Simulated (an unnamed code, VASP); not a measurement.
**Ti (Ti slab): VASP beside the unnamed code**

One calculation is typed for both programs; each brings its own data sets and cutoff. How far apart do they land?

Calculated with the unnamed code; plane waves, with VASP 6.6.1 beside it; single point at PBE with D3(BJ).

### 1. The starting structure

The cell holds 16 atoms: 16 Ti. Cell: a = 6.071 Å, b = 6.071 Å, c = 30.220 Å, α = 90.0°, β = 90.0°, γ = 120.0°. It derives from Ti. Vacuum lies along c.

### 2. The unnamed code: single point, PBE with D3(BJ)

The unnamed code runs on its default PAW (the set named soft_2) files.

With cell and atoms fixed, the geometry can't cause a difference; cores, projectors, grids and the points listed under the comparison can.

Input file input.yaml:

```yaml
crystal:
  lattice:
    - [5.258005528, 3.035710907, 0.0]
    - [-5.258005528, 3.035710907, 0.0]
    - [0.0, 0.0, 30.219991351]
  atoms:
    - { symbol: Ti, position: [0.0, 0.0, 0.264725423] }
    - { symbol: Ti, position: [0.0, 0.5, 0.264725423] }
    - { symbol: Ti, position: [0.5, 0.0, 0.264725423] }
    - { symbol: Ti, position: [0.5, 0.5, 0.264725423] }
    - { symbol: Ti, position: [0.166666667, 0.333333333, 0.340472188] }
    - { symbol: Ti, position: [0.166666667, 0.833333333, 0.340472188] }
    - { symbol: Ti, position: [0.666666667, 0.333333333, 0.340472188] }
    - { symbol: Ti, position: [0.666666667, 0.833333333, 0.340472188] }
    - { symbol: Ti, position: [0.0, 0.0, 0.4165275472] }
    - { symbol: Ti, position: [0.0, 0.5, 0.4165275472] }
    - { symbol: Ti, position: [0.5, 0.0, 0.4165275472] }
    - { symbol: Ti, position: [0.5, 0.5, 0.4165275472] }
    - { symbol: Ti, position: [0.166666667, 0.333333333, 0.4857025882] }
    - { symbol: Ti, position: [0.166666667, 0.833333333, 0.4857025882] }
    - { symbol: Ti, position: [0.666666667, 0.333333333, 0.4857025882] }
    - { symbol: Ti, position: [0.666666667, 0.833333333, 0.4857025882] }
hamiltonian:
  xc: pbe
  pseudopotentials: { kind: paw }
  dispersion: d3bj
kpoints:
  mp_grid: { grid: [6, 6, 1] }
scf:
  occupations: { method: methfessel_paxton, width: 0.1 }
  n_extra_bands: 8
efield:
  axis: 3
  dipole_correction: true
  ramp_width: 0.04
output:
  forces: true
  eigenvalues: true
  write_density: true
  write_potential: true
  elf: true
  volumetric_format: npy
```

On the command line:

```sh
$ dft run input.yaml --threads 8 --pin off --max-ram 18432MiB --backend cpu --events-out ev --progress --plain --runs-dir out
```

Numbers of over 12 decimals in the logs are rounded to 6 here.

What it wrote:

```text
scf.n_extra_bands = 8 over 96 filled bands (N_el = 192.0): the run solves 104 bands
Engine: dft, aarch64-unknown-linux-gnu
Pseudopotentials: kind: paw
Pseudopotential: Ti, paw, valence charge 12, recommended cutoff 420 eV (normal), Ti.paw
Functional definition: PBE
  parameter kappa = 0.804
  parameter beta = 0.066725
  exchange = pbe_x(kappa = kappa, mu = beta*pi^2/3)
  correlation = pbe_c(beta = beta)
Crystal: 16 atoms, lattice volume = 964.730 Å³
Basis set: ecut = 420 eV, 18875 PW (Γ), exchange–correlation on 90×90×432 points (8 copies of the dense FFT grid, shifted against one another)
Bands: 104, of which v1, the nominal top of the filled ones, is band 96 counted from 1 (95 counted from 0)
Symmetry: 24 space group operations
Space group: P3m1 (ITA 156), of the structure as read, at distance tolerance 9.9e-5 Å
k-points: 7 of 36 (time reversal used)
Non-local potential: Ti, projectors of the file, l = 0: 3, l = 1: 2, l = 2: 3, l = 3: 1
PAW form: soft (Blöchl's): semilocal exchange-correlation on the pseudo side does not see the compensation charge
PAW one-centre angular grid: Ti, 590 points (default); XC on 64 Gauss nodes
Initial density: superposition of atomic densities (neutral atoms: chi_scale 0, normalization atom), corrected by the library's trained network
Initial wavefunctions: pseudopotential atomic-orbital guess
Functional: x = pbe(κ = 0.804, μ = 0.219515), c = pbe(β = 0.066725)
SCF iter   1: F=—  HF=-39993.334762 eV  |F-HF|=—  |Δ(HF+E_count)|=         —  Δρ=6.04e-3  dr2=4.10e0  ethr=1.77e-3  p=0.010 e·Å  D=1.93e-3 V/Å  ΔV_dip=-0.06 eV  dr2_dipole=1.25e0  V_vac-E_F(+/−)=3.88/3.94 eV  ⟨swp⟩=9.0  Hψ=3469  notcnv=0
efield: sawtooth ramp at fractional position 0.8552 (placed from the atoms, in the widest stretch of the axis that holds none; the zero of the levels goes with the place), width 0.0400; the density the first Hamiltonian is built on has a dipole p = 0.010 e·Å; the dipole correction subtracts the counter field D = 1.93e-3 V/Å, which shifts the + side's vacuum level by -0.06 eV against the − side's; the planar-averaged density in the ramp window peaks in size at 3.2e-6 e/Å³
preconditioner: auto → LDOS  [metal: Δε(μ)=0.022 eV  Ē_g=1.762 eV  σ=0.100 eV  W_gap=0.19  n_scr=140 (ndim 8)  ℏωp=9.6 eV  f_vac=0.632  D(μ)=33.44/eV (n_scr^D=270)  β→1.0]
SCF iter   2: F=—  HF=-39993.300130 eV  |F-HF|=—  |Δ(HF+E_count)|=   3.46e-2  S|Δr|=    0.00e0  Δρ=2.40e-3  dr2=4.55e-1  ethr=1.77e-3  p=0.002 e·Å  D=3.96e-4 V/Å  ΔV_dip=-0.01 eV  dr2_dipole=1.53e-1  V_vac-E_F(+/−)=4.25/4.26 eV  ⟨swp⟩=1.7  Hψ=904  notcnv=0
SCF iter   3: F=—  HF=-39993.297648 eV  |F-HF|=—  |Δ(HF+E_count)|=   2.48e-3  S|Δr|=    0.00e0  Δρ=6.39e-4  dr2=3.22e-2  ethr=2.37e-4  p=0.012 e·Å  D=2.34e-3 V/Å  ΔV_dip=-0.07 eV  dr2_dipole=8.22e-3  V_vac-E_F(+/−)=4.23/4.30 eV  ⟨swp⟩=2.0  Hψ=858  notcnv=0
SCF iter   4: F=—  HF=-39993.297857 eV  |F-HF|=—  |Δ(HF+E_count)|=   2.09e-4  S|Δr|=    0.00e0  Δρ=1.88e-4  dr2=6.65e-4  ethr=1.68e-5  p=0.016 e·Å  D=3.08e-3 V/Å  ΔV_dip=-0.09 eV  dr2_dipole=7.82e-5  V_vac-E_F(+/−)=4.26/4.35 eV  ⟨swp⟩=2.3  Hψ=911  notcnv=0
SCF iter   5: F=—  HF=-39993.297892 eV  |F-HF|=—  |Δ(HF+E_count)|=   3.51e-5  S|Δr|=    0.00e0  Δρ=5.29e-5  dr2=1.29e-4  ethr=3.46e-7  p=0.019 e·Å  D=3.51e-3 V/Å  ΔV_dip=-0.11 eV  dr2_dipole=8.40e-6  V_vac-E_F(+/−)=4.27/4.37 eV  ⟨swp⟩=3.0  Hψ=1025  notcnv=0
SCF iter   6: F=—  HF=-39993.297873 eV  |F-HF|=—  |Δ(HF+E_count)|=   1.90e-5  S|Δr|=    0.00e0  Δρ=2.73e-5  dr2=3.24e-5  ethr=6.73e-8  p=0.020 e·Å  D=3.75e-3 V/Å  ΔV_dip=-0.11 eV  dr2_dipole=2.76e-6  V_vac-E_F(+/−)=4.27/4.39 eV  ⟨swp⟩=2.1  Hψ=915  notcnv=0
SCF iter   7: F=—  HF=-39993.298160 eV  |F-HF|=—  |Δ(HF+E_count)|=   2.87e-4  S|Δr|=    0.00e0  Δρ=1.89e-5  dr2=1.34e-5  ethr=1.69e-8  p=0.020 e·Å  D=3.84e-3 V/Å  ΔV_dip=-0.12 eV  dr2_dipole=2.35e-6  V_vac-E_F(+/−)=4.27/4.39 eV  ⟨swp⟩=2.1  Hψ=958  notcnv=0
SCF iter   8: F=—  HF=-39993.298160 eV  |F-HF|=—  |Δ(HF+E_count)|=   3.18e-8  S|Δr|=    0.00e0  Δρ=2.66e-6  dr2=2.55e-7  ethr=6.98e-9  p=0.021 e·Å  D=3.87e-3 V/Å  ΔV_dip=-0.12 eV  dr2_dipole=7.07e-8  V_vac-E_F(+/−)=4.28/4.39 eV  ⟨swp⟩=2.0  Hψ=882  notcnv=0
SCF iter   9: F=-39993.298160 eV  HF=-39993.298160 eV  |F-HF|=4.53e-9  |Δ(HF+E_count)|=   2.70e-7  S|Δr|=    0.00e0  Δρ=1.13e-6  dr2=3.24e-8  ethr=5.21e-11  p=0.021 e·Å  D=3.88e-3 V/Å  ΔV_dip=-0.12 eV  dr2_dipole=1.11e-9  V_vac-E_F(+/−)=4.28/4.39 eV  ⟨swp⟩=16.0  Hψ=5576  notcnv=0
SCF 1 converged in 9 iterations: F = -39993.298160 eV  dr2 = 3.24e-8
  greatest PAW one-centre occupation: 0.999 electrons in one spin orbital (limit 2), on the Ti atom at site 7 (counted from 0), in its partial waves of l = 0
WARN: The input density's exchange-correlation potential varies sharply where the density is thin. Do not read a vacuum level from v_tot or v_xc, or from such a field of the output density. On a cell that repeats whose density bears no net charge and no dipole along the vacuum's axis use v_es (v_loc + v_h of the components); under efield.dipole_correction with no amplitude use v_es + v_field, which holds any external [...]
SCF converged after 9 iterations
Stability not checked: this state was not tested for a lower state beside it, because cold or Methfessel-Paxton smearing, or corrected tetrahedra, fill the levels in a way that the test cannot read (fill_not_monotonic; see scf.lower_state_search)
Free energy (F): -39993.298160 eV
Harris-Foulkes:  -39993.298160 eV  (|F-HF|=4.53e-9)
Internal energy: -39993.286163 eV  (E = F + TS)
E sigma→0 (E₀):  -39993.295161 eV
Entropy (-TS):   -0.011997 eV (-0.750 meV/atom)
Fermi energy:    0.901898 eV
Dipole field:    D = 0.003898 V/Å  (p = 0.020780 e·Å, saw-weighted, corrected)
Work function:   Φ+ = 4.2749 eV   Φ− = 4.3926 eV
Levels:          The Fermi level and band energies are counted from a zero that moves with the ramp; work functions are not
--- Per-component energies (eV) ---
  E_band       = -4918.289775
  E_kinetic    = 4331.995845
  E_local      = -278981.936577  (includes V_loc(G=0)·N_el)
  E_nonlocal   = 136.956698
  E_hartree    = 137130.007545
  E_xc         = -1544.152388
  E_vxc        = -1930.184700  (∫ρ·V_xc dr)
  E_paw        = -16761.883710  (= ΣΔE_a)
  E_vpaw       = -2735.038935  (= ΣTr[D̂ρ^β])
  E_aug_tail   = 0.001942  (compensation charges beyond the density's cutoff)
  E_efield     = 0.000040  (sawtooth field / dipole correction)
  E_vefield    = -0.037074  (∫n·V_field dr)
  E_ewald      = 115702.553801
  E_disp       = -6.829360  (pairwise vdW)
  E_smearing   = -0.011997  (= −TS)
  E_closure    = 0.000000  (closes the sum)
  Σ components = -39993.298160   (vs F -39993.298160, Δ=0.00e0)
--- Forces (eV/Å), atoms counted from 1 ---
  atom   1  Ti    -0.00000000     0.00000000     0.89620025
  atom   2  Ti    -0.00000000     0.00000000     0.89620025
  atom   3  Ti    -0.00000000     0.00000000     0.89620025
  atom   4  Ti    -0.00000000     0.00000000     0.89620025
  atom   5  Ti     0.00000000    -0.00000000    -0.88498645
  atom   6  Ti     0.00000000     0.00000000    -0.88498645
  atom   7  Ti     0.00000000    -0.00000000    -0.88498645
  atom   8  Ti     0.00000000     0.00000000    -0.88498645
  atom   9  Ti    -0.00000000    -0.00000000     0.04328934
  atom  10  Ti    -0.00000000     0.00000000     0.04328934
  atom  11  Ti     0.00000000    -0.00000000     0.04328934
  atom  12  Ti    -0.00000000    -0.00000000     0.04328934
  atom  13  Ti     0.00000000    -0.00000000    -0.05451897
  atom  14  Ti     0.00000000    -0.00000000    -0.05451897
  atom  15  Ti     0.00000000    -0.00000000    -0.05451897
  atom  16  Ti     0.00000000    -0.00000000    -0.05451897
  max |Σ_I F_I| component: 6.34e-5 eV/Å
--- Band table (eV; the first three rows and the last of 7) ---
  k-point 0: bands = [... 92 lower, 1.0772, 1.0772, 1.3183, 1.3183, 1.3183, 1.3642, 1.3642, 1.3642, ... 4 higher]
  k-point 1: bands = [... 92 lower, 1.0219, 1.0420, 1.1647, 1.1647, 1.2086, 1.2254, 1.3154, 1.3423, ... 4 higher]
  k-point 2: bands = [... 92 lower, 0.7695, 0.7730, 0.8216, 0.9064, 0.9064, 0.9773, 1.0393, 1.1521, ... 4 higher]
  k-point 6: bands = [... 92 lower, 0.5689, 0.5689, 0.5689, 0.6106, 0.6106, 0.6106, 0.8697, 0.8775, ... 4 higher]
```

Elapsed: 23 s, on 8 threads of Arm Neoverse N1, shared host; peak memory 3.2 GiB.

Reading the cycles: dr2 is the Hartree energy of the density residual (eV), the measure of convergence; HF is the Harris–Foulkes estimate of the energy, which meets the free energy F at convergence.

(Continued in part 2 of 2.)

[Lines on the potential files, build, host, timing and source positions are cut from VASP's logs without a mark.]

[Logs are printed without paths, hosts, clocks, repeated set-up lines and the standing remarks that a program may print on its own settings, such as how far it seeks lower states.]

[Hosts, paths, dates, database ids (printed as entryN), source tags and the programs' standing remarks are cut or masked in the printed files.]
